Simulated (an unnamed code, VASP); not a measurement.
# HfO2 in two plane-wave programs, part 2 of 2

Aim: how closely do two programs agree when they are given the same cell, functional and k mesh? The cell is taken from a series of runs on this material, whose earlier steps may have relaxed, scaled, displaced or heated it; both programs get it as it stands.

VASP 6.6.1 and the unnamed code.

So far: The starting structure; VASP: zone-centre phonons, PBE, pair 1.

**3. The unnamed code: zone-centre phonons, PBE, pair 1**

Level of this step: the unnamed code beside VASP: Kohn-Sham DFT, plane waves, PBE (unnamed code).

The unnamed code runs on its PAW soft_1 files.

The same cell, functional and mesh now go to the unnamed code, which takes its cutoff from its data sets.

File input.yaml:

```yaml
crystal:
  lattice:
    - [3.1181450886, 0.0, 0.0]
    - [-1.5590725443, 2.7544007166, 0.0]
    - [0.0, 0.0, 28.7]
  atoms:
    - { symbol: Hf, position: [0.3334853153, 0.6669706305, 0.3484320557] }
    - { symbol: O, position: [0.6665906757, 0.3331813514, 0.3888802903] }
    - { symbol: O, position: [0.6665906757, 0.3331813514, 0.3079838212] }
  periodic: [true, true, false]
kpoints:
  mp_grid: { grid: [12, 12, 1] }
hamiltonian:
  xc: pbe
  pseudopotentials: { kind: paw, paw: { folder: soft_1 } }
scf:
  occupations: { method: fixed }
output:
  eigenvalues: true
phonons:
  method: dfpt
```

Run with:

```
$ dft run input.yaml --threads 4 --pin off --max-ram 16384MiB --backend cpu --events-out ev --progress --plain --runs-dir out
```

Numbers of over 12 decimals in the logs are rounded to 6 here.

The program printed:

```text
Warning: crystal.symmetry: narrowed to the stabiliser of the run's FFT grids — unitary ops 4 → 2. A phonons.method: dfpt run fills in the rows of the dynamical matrix that it does not solve by its symmetry operations, which is exact only for operations that map its FFT grids onto themselves: filled in by any other, the frequencies could depend on the order in which like atoms are typed, or, by more than the grids' own error, on where the crystal sits among the grids' points. Excluded: 2 operations. The run can therefore solve more perturbations, solve them on more k-points, or both, and cost more. [rest of the remark cut]
Engine: dft, aarch64-unknown-linux-gnu
Pseudopotentials: kind: paw
Pseudopotential: Hf, paw, valence charge 26, recommended cutoff 420 eV (normal), soft_1/Hf.paw
Pseudopotential: O, paw, valence charge 6, recommended cutoff 420 eV (normal), soft_1/O.paw
Functional definition: PBE
  parameter kappa = 0.804
  parameter beta = 0.066725
  exchange = pbe_x(kappa = kappa, mu = beta*pi^2/3)
  correlation = pbe_c(beta = beta)
Crystal: 3 atoms, lattice volume = 246.493 Å³
Basis set: ecut = 420 eV, 4795 PW (Γ), exchange–correlation on 48×48×384 points (8 copies of the dense FFT grid, shifted against one another)
Bands: 23, of which v1, the nominal top of the filled ones, is band 19 counted from 1 (18 counted from 0)
Symmetry: 4 space group operations
k-points: 43 of 144 (irreducible under 2 space group operations, time reversal used)
Non-local potential: Hf, projectors of the file, l = 0: 3, l = 1: 2, l = 2: 2, l = 3: 3
Non-local potential: O, projectors of the file, l = 0: 2, l = 1: 2, l = 2: 1
PAW form: soft (Blöchl's): semilocal exchange-correlation on the pseudo side does not see the compensation charge
PAW one-centre angular grid: Hf, 590 points (default); XC on 64 Gauss nodes
PAW one-centre angular grid: O, 110 points (default); XC on 64 Gauss nodes
Initial density: superposition of atomic densities (neutral atoms: chi_scale 0, normalization atom)
Initial wavefunctions: pseudopotential atomic-orbital guess
Functional: x = pbe(κ = 0.804, μ = 0.219515), c = pbe(β = 0.066725)
SCF iter   1: F=—  HF=-16864.302449 eV  |F-HF|=—  |Δ(HF+E_count)|=         —  Δρ=7.49e-2  dr2=1.61e1  ethr=3.10e-3  ⟨swp⟩=7.1  Hψ=5380  notcnv=0  defer=72
preconditioner: auto → Resta (q_TF=auto, 1.998 Å⁻¹)  ε∞=1.6  [insulator: Δε(μ)=5.412 eV  Ē_g=17.644 eV  n_scr=18 (ndim 8)  ℏωp=14.2 eV  f_vac=0.806  ε∞_Penn≈1.6  vacuum switching on, ρ_ref=2.3e-2 e/Å³]
SCF iter   2: F=—  HF=-16861.568970 eV  |F-HF|=—  |Δ(HF+E_count)|=    2.73e0  Δρ=5.89e-2  dr2=6.59e0  ethr=3.10e-3  ⟨swp⟩=5.3  Hψ=3674  notcnv=0  defer=64
SCF iter   3: F=—  HF=-16860.249933 eV  |F-HF|=—  |Δ(HF+E_count)|=    1.32e0  Δρ=1.23e-2  dr2=3.35e-1  ethr=3.10e-3  ⟨swp⟩=4.5  Hψ=3030  notcnv=0  defer=76
SCF iter   4: F=—  HF=-16860.223661 eV  |F-HF|=—  |Δ(HF+E_count)|=   2.63e-2  Δρ=5.24e-3  dr2=9.91e-2  ethr=8.82e-4  ⟨swp⟩=3.8  Hψ=2564  notcnv=0  defer=84
SCF iter   5: F=—  HF=-16860.195097 eV  |F-HF|=—  |Δ(HF+E_count)|=   2.86e-2  Δρ=2.11e-3  dr2=1.93e-2  ethr=2.61e-4  ⟨swp⟩=3.1  Hψ=2247  notcnv=0  defer=86
SCF iter   6: F=—  HF=-16860.190692 eV  |F-HF|=—  |Δ(HF+E_count)|=   4.41e-3  Δρ=3.96e-4  dr2=4.49e-4  ethr=5.09e-5  ⟨swp⟩=3.3  Hψ=2048  notcnv=0  defer=86
SCF iter   7: F=—  HF=-16860.190665 eV  |F-HF|=—  |Δ(HF+E_count)|=   2.67e-5  Δρ=1.39e-4  dr2=2.88e-5  ethr=1.18e-6  ⟨swp⟩=3.3  Hψ=2415  notcnv=0  defer=86
SCF iter   8: F=—  HF=-16860.190674 eV  |F-HF|=—  |Δ(HF+E_count)|=   9.38e-6  Δρ=3.70e-5  dr2=6.21e-6  ethr=7.57e-8  ⟨swp⟩=3.5  Hψ=2418  notcnv=0  defer=86
SCF iter   9: F=—  HF=-16860.190678 eV  |F-HF|=—  |Δ(HF+E_count)|=   3.56e-6  Δρ=9.96e-6  dr2=3.11e-7  ethr=1.63e-8  ⟨swp⟩=3.3  Hψ=1942  notcnv=0  defer=86
SCF iter  10: F=—  HF=-16860.190676 eV  |F-HF|=—  |Δ(HF+E_count)|=   2.25e-6  Δρ=1.32e-6  dr2=2.43e-9  ethr=8.19e-10  ⟨swp⟩=3.6  Hψ=2498  notcnv=0  defer=80
SCF iter  11: F=—  HF=-16860.190676 eV  |F-HF|=—  |Δ(HF+E_count)|=  1.35e-10  Δρ=4.29e-7  dr2=2.53e-10  ethr=6.39e-12  ⟨swp⟩=3.9  Hψ=2766  notcnv=0  defer=80
SCF iter  12: F=-16860.190676 eV  HF=-16860.190676 eV  |F-HF|=1.53e-10  |Δ(HF+E_count)|=  6.18e-11  Δρ=9.42e-8  dr2=1.18e-11  ethr=1.00e-12  ⟨swp⟩=18.0  Hψ=9988  notcnv=0
SCF 1 converged in 12 iterations: F = -16860.190676 eV  dr2 = 1.18e-11
  greatest PAW one-centre occupation: 0.999 electrons in one spin orbital (limit 2), on the Hf atom at site 0 (counted from 0), in its partial waves of l = 0
DFPT response loops at Γ: preconditioner auto → none (the input reference at scf.mixing.eps_inf says where Resta's filter doesn't serve); β = 0.50; Broyden in place of MSR1
SCF converged after 12 iterations
Free energy (F): -16860.190676 eV
Harris-Foulkes:  -16860.190676 eV  (|F-HF|=1.53e-10)
Internal energy: -16860.190676 eV  (E = F + TS)
E sigma→0 (E₀):  -16860.190676 eV
Fermi energy:    -8.046596 eV
--- Per-component energies (eV) ---
  E_band       = -859.435773
  E_kinetic    = 739.960937
  E_local      = -102319.436568  (includes V_loc(G=0)·N_el)
  E_nonlocal   = 166.931739
  E_hartree    = 50568.210911
  E_xc         = -408.677308
  E_vxc        = -436.075496  (∫ρ·V_xc dr)
  E_paw        = -8023.486802  (= ΣΔE_a)
  E_vpaw       = -147.240197  (= ΣTr[D̂ρ^β])
  E_aug_tail   = 0.001627  (compensation charges beyond the density's cutoff)
  E_ewald      = 42416.304788
  E_smearing   = -0.000000  (= −TS)
  E_closure    = 0.000000  (closes the sum)
  Σ components = -16860.190676   (vs F -16860.190676, Δ=0.00e0)
--- Band table (eV; the first three rows and the last of 43) ---
  k-point 0: bands = [... 15 lower, -11.1258, -9.8498, -9.8119, -8.2411, -4.5950, -2.9429, -2.1958, -1.9420]
  k-point 1: bands = [... 15 lower, -11.0310, -9.9437, -9.8934, -8.1904, -4.4407, -3.1471, -1.9125, -1.8812]
  k-point 2: bands = [... 15 lower, -10.7711, -10.1680, -10.1047, -8.1100, -4.7358, -2.5646, -2.1164, -1.8104]
  k-point 42: bands = [... 15 lower, -11.0910, -10.1369, -9.8824, -8.1423, -6.0851, -2.4698, -1.3433, -0.3165]
--- Phonons (Γ-DFPT): 9 representative perturbations + reference, on 43 of 144 k-points (Σ response iterations 41) ---
  ASR residual: 7.383e-5 → 0.000e0 eV/Å²; symmetrization residual: 4.042e-6 eV/Å²
  The last average, over the group as it would stand without the narrowing to the FFT grids, took up to 2.900e-6 eV/Å² of the zone centre's force constants
  ASR residual per site (eV/Å²): 2.46e-5 7.38e-5 5.75e-5
  Γ frequencies (cm⁻¹): -213.22 -208.74 0.00 0.00 0.00 345.78 350.45 526.05 680.84
  non-analytic LO–TO correction: not included (Born effective charges unavailable; polar crystals: no LO–TO splitting at Γ)
```

It took 67 s on 4 threads of Arm Neoverse V2, shared host; peak memory 1.1 GiB.

Reading the cycles: dr2 is the Hartree energy of the density residual (eV), the measure of convergence; HF is the Harris–Foulkes estimate of the energy, which meets the free energy F at convergence.

**4. Side by side**

Known differences besides the potentials themselves: fixed occupations in the unnamed code, narrow Gaussian smearing in VASP; the unnamed code cuts the interaction across the vacuum, VASP repeats the sheet without a dipole correction; the data sets hold 38 valence electrons in the unnamed code (on its PAW soft_1 files) and 22 in VASP; the cutoff is 420 eV in the unnamed code and 600 eV in VASP. Total energies have different zeros and are not compared.

Both answers:

```tsv
quantity	unnamed code	VASP	difference
optical mode 1 (imaginary, printed as negative) (cm⁻¹)	-213.2	-219.6	+6.4
optical mode 2 (imaginary, printed as negative) (cm⁻¹)	-208.7	-214.7	+6.0
optical mode 3 (cm⁻¹)	345.8	340.1	+1.68 %
optical mode 4 (cm⁻¹)	350.4	344.9	+1.60 %
optical mode 5 (cm⁻¹)	526.0	518.0	+1.56 %
optical mode 6 (cm⁻¹)	680.8	679.0	+0.27 %
```

Modes are paired by rising frequency, not by their patterns, so a pair may set unlike modes beside each other; they are those without the splitting of longitudinal modes. Where the cell holds vacuum, a pressure given here is an average over it and none of the material.

**5. The unnamed code: zone-centre phonons, PBE, pair 2**

Second derivatives magnify differences that forces hide, and they need a tight electronic threshold.

The cell is taken from a series of runs on this material, whose earlier steps may have relaxed, scaled, displaced or heated it; both programs get it as it stands.

input.yaml, the sections that differ from step 3:

```yaml
crystal:
  lattice:
    - [3.2116894412, 0.0, 0.0]
    - [-1.6058447206, 2.7003928594, 0.0]
    - [0.0, 0.0, 28.7]
  atoms:
    - { symbol: Hf, position: [0.3330388392, 0.6660776784, 0.3484320557] }
    - { symbol: O, position: [0.6668139137, 0.3336278274, 0.3888114223] }
    - { symbol: O, position: [0.6668139137, 0.3336278274, 0.3080526892] }
  periodic: [true, true, false]
# kpoints, hamiltonian, scf, output, phonons: as in step 3
```

The program printed:

```text
[...]
Crystal: 3 atoms, lattice volume = 248.910 Å³
Basis set: ecut = 420 eV, 4879 PW (Γ), exchange–correlation on 48×48×384 points (8 copies of the dense FFT grid, shifted against one another)
Bands: 23, of which v1, the nominal top of the filled ones, is band 19 counted from 1 (18 counted from 0)
Symmetry: 4 space group operations
[...]
k-point 2: bands = [... 15 lower, -10.9110, -10.1654, -10.1077, -8.0514, -4.6927, -2.5441, -2.1542, -2.1067]
  k-point 42: bands = [... 15 lower, -11.0458, -10.1731, -9.7441, -8.1204, -6.0552, -2.6952, -1.3044, -0.4416]
[...]
ASR residual: 5.957e-5 → 0.000e0 eV/Å²; symmetrization residual: 4.613e-6 eV/Å²
[...]
ASR residual per site (eV/Å²): 5.96e-5 5.03e-5 5.74e-5
  Γ frequencies (cm⁻¹): -226.32 -220.89 0.00 0.00 0.00 336.68 344.71 519.84 680.05
[...]
[key lines of the parts left out:]
SCF converged after 12 iterations
Free energy (F): -16860.170431 eV
Fermi energy:    -8.000136 eV
```

The job ended after 68 s (4 threads of Arm Neoverse V2, shared host; peak memory 1.2 GiB).

**6. VASP: zone-centre phonons, PBE, pair 2**

The same cell, functional and mesh now go to VASP, with its own data sets.

File INCAR:

```
SYSTEM = HfO2
PREC = Accurate
ENCUT = 600
EDIFF = 1E-08
NELM = 120
ISMEAR = 0
SIGMA = 0.01
LREAL = .FALSE.
ALGO = Normal
GGA = PE
NBANDS = 17
LASPH = .TRUE.
LORBIT = 11
LWAVE = .FALSE.
LCHARG = .FALSE.
ISIF = 2
IBRION = 8
GGA_COMPAT = .FALSE.
EFERMI = MIDGAP
NELMDL = -8
KPAR = 2
```

File POSCAR:

```
HfO2
1.0
    3.2116894412      0.0000000000      0.0000000000
   -1.6058447206      2.7003928594      0.0000000000
    0.0000000000      0.0000000000     28.7000000000
Hf O
1 2
Direct
    0.3330388392      0.6660776784      0.3484320557
    0.6668139137      0.3336278274      0.3888114222
    0.6668139137      0.3336278274      0.3080526891
```

File KPOINTS:

```
Automatic mesh
0
Gamma
12 12 1
0 0 0
```

PAW data sets: Hf_pv and O (PBE family, release 64).

Run with:

```
$ mpirun -np 2 vasp_std
```

The program printed:

```text
[... set-up lines as in an earlier step ...]
 entering main loop
       N       E                     dE             d eps       ncg     rms          rms(c)
DAV:   1     0.150424152221E+03    0.15042E+03   -0.10795E+04  1814   0.107E+03
DAV:   2    -0.117504843841E+02   -0.16217E+03   -0.15588E+03  2038   0.221E+02
DAV:   3    -0.334388284551E+02   -0.21688E+02   -0.21614E+02  1789   0.846E+01
DAV:   4    -0.338399926720E+02   -0.40116E+00   -0.39950E+00  2208   0.125E+01
[...]
DAV:  27    -0.280955750304E+02   -0.54141E-07    0.91926E-12  1481   0.750E-05    0.334E-05
DAV:  28    -0.280955750475E+02   -0.17096E-07    0.38494E-10  1095   0.376E-05    0.739E-06
DAV:  29    -0.280955750566E+02   -0.91068E-08    0.40507E-10  1131   0.308E-05
   1 F= -.28095575E+02 E0= -.28095575E+02  d E =0.000000E+00
 Linear response reoptimize wavefunctions to high precision
DAV:   1    -0.280955750627E+02   -0.61318E-08    0.43710E-10  1388   0.232E-05
DAV:   2    -0.280955750627E+02   -0.18190E-10    0.44326E-10   998   0.350E-06
 Linear response DOF=           6
 Linear response progress:
[...]
RMM:  14    -0.360702277846E+00   -0.50693E-07   -0.65687E-09  2702   0.463E-05    0.755E-06
RMM:  15    -0.360702264032E+00    0.13814E-07   -0.94109E-09  2753   0.362E-05    0.429E-06
RMM:  16    -0.360702263749E+00    0.28244E-09    0.78339E-09  2854   0.501E-05    0.703E-06
 first order change of Fermi-energy   0.32889E+00
 force on displaced ion       2 direction 2 :  -0.000  -1.361  -0.544
 Linear response progress:
  Degree of freedom:   6/  6
       N       E                     dE             d eps       ncg     rms          rms(c)
RMM:   1    -0.406392240785E+00   -0.40639E+00    0.26901E-01  3154   0.370E+00
RMM:   2    -0.398969923561E+00    0.74223E-02   -0.82548E-03  2151   0.600E-01    0.578E-01
RMM:   3    -0.399507540558E+00   -0.53762E-03   -0.14157E-03  2304   0.217E-01    0.422E-01
RMM:   4    -0.401039727174E+00   -0.15322E-02   -0.19521E-03  2444   0.246E-01    0.103E-01
[...]
RMM:  20    -0.400340150710E+00    0.97862E-08   -0.27126E-07  2598   0.366E-05    0.140E-06
RMM:  21    -0.400340138515E+00    0.12195E-07   -0.92545E-08  2587   0.329E-05    0.205E-06
RMM:  22    -0.400340131707E+00    0.68079E-08   -0.43095E-08  2542   0.251E-05    0.115E-06
 first order change of Fermi-energy  -0.24932E+01
 force on displaced ion       2 direction 3 :  -0.000  -0.505 -20.046
 Linear response finished
```

From OUTCAR (step 6):

```text
  Total       -3.0516487     -1.7665413     -0.4281956      0.0000000      0.0000000      0.0000000
  in kB      -19.6427695    -11.3708252     -2.7561977      0.0000000      0.0000000      0.0000000
  external PRESSURE =     -11.2565975 kB  Pullay stress =       0.0000000 kB

 POSITION                                       TOTAL-FORCE (eV/Angst)
 -----------------------------------------------------------------------------------
      0.00000      1.79867     10.00000         0.000000      0.011360      0.000000
      1.60584      0.90093     11.15889        -0.000000     -0.005680     -0.149046
      1.60584      0.90093      8.84111        -0.000000     -0.005680      0.149046
 -----------------------------------------------------------------------------------
    total drift:                                0.000000      0.000034     -0.000105

[... 1 part as in an earlier step ...]

[... 1 further part left out ...]
```

**7. Side by side**

What differs besides the data sets and the points named for the pairs above, as far as they apply: the data sets hold 38 valence electrons in the unnamed code (on its PAW soft_1 files) and 22 in VASP. Total energies have different zeros and are not compared.

Both answers:

```tsv
quantity	unnamed code	VASP	difference
optical mode 1 (imaginary, printed as negative) (cm⁻¹)	-226.3	-233.1	+6.8
optical mode 2 (imaginary, printed as negative) (cm⁻¹)	-220.9	-227.5	+6.7
optical mode 3 (cm⁻¹)	336.7	330.4	+1.89 %
optical mode 4 (cm⁻¹)	344.7	339.0	+1.67 %
optical mode 5 (cm⁻¹)	519.8	511.7	+1.59 %
optical mode 6 (cm⁻¹)	680.0	678.2	+0.28 %
```

Modes are paired by rising frequency, not by their patterns, so a pair may set unlike modes beside each other; they are those without the splitting of longitudinal modes. Where the cell holds vacuum, a pressure given here is an average over it and none of the material.

**8. Outcome**

| Item | Value |
| --- | --- |
| r.m.s. difference of the optical zone-centre modes, each program's sorted by frequency (zone-centre phonons, PBE, pair 1) | 5.9 cm⁻¹ |
| difference in optical mode 3 (zone-centre phonons, PBE, pair 1) | +1.7 % |
| r.m.s. difference of the optical zone-centre modes, each program's sorted by frequency (zone-centre phonons, PBE, pair 2) | 6.2 cm⁻¹ |
| difference in optical mode 3 (zone-centre phonons, PBE, pair 2) | +1.9 % |

**Reading.** The r.m.s. difference of the optical zone-centre modes, each program's sorted by frequency is 5.9 cm⁻¹ (zone-centre phonons, PBE, pair 1). The data sets hold unlike numbers of valence electrons (38 in the unnamed code and 22 in VASP), so part of the differences may come from the potentials. Among the rows given in per cent, the largest difference of the zone-centre phonons, PBE, pair 1 pair is in optical mode 3, +1.7 %. Among the rows given in per cent, the largest difference of the zone-centre phonons, PBE, pair 2 pair is in optical mode 3, +1.9 %. How closely two codes agree says nothing of how well the functional describes the real material.

[Lines on the potential files, build, host, timing and source positions are cut from VASP's logs without a mark.]

[Logs are printed without paths, hosts, clocks, repeated set-up lines and the standing remarks that a program may print on its own settings, such as how far it seeks lower states.]

[Hosts, paths, dates, database ids (printed as entryN), source tags and the programs' standing remarks are cut or masked in the printed files.]

[VASP runs that did not converge can be left out without a line of their own.]
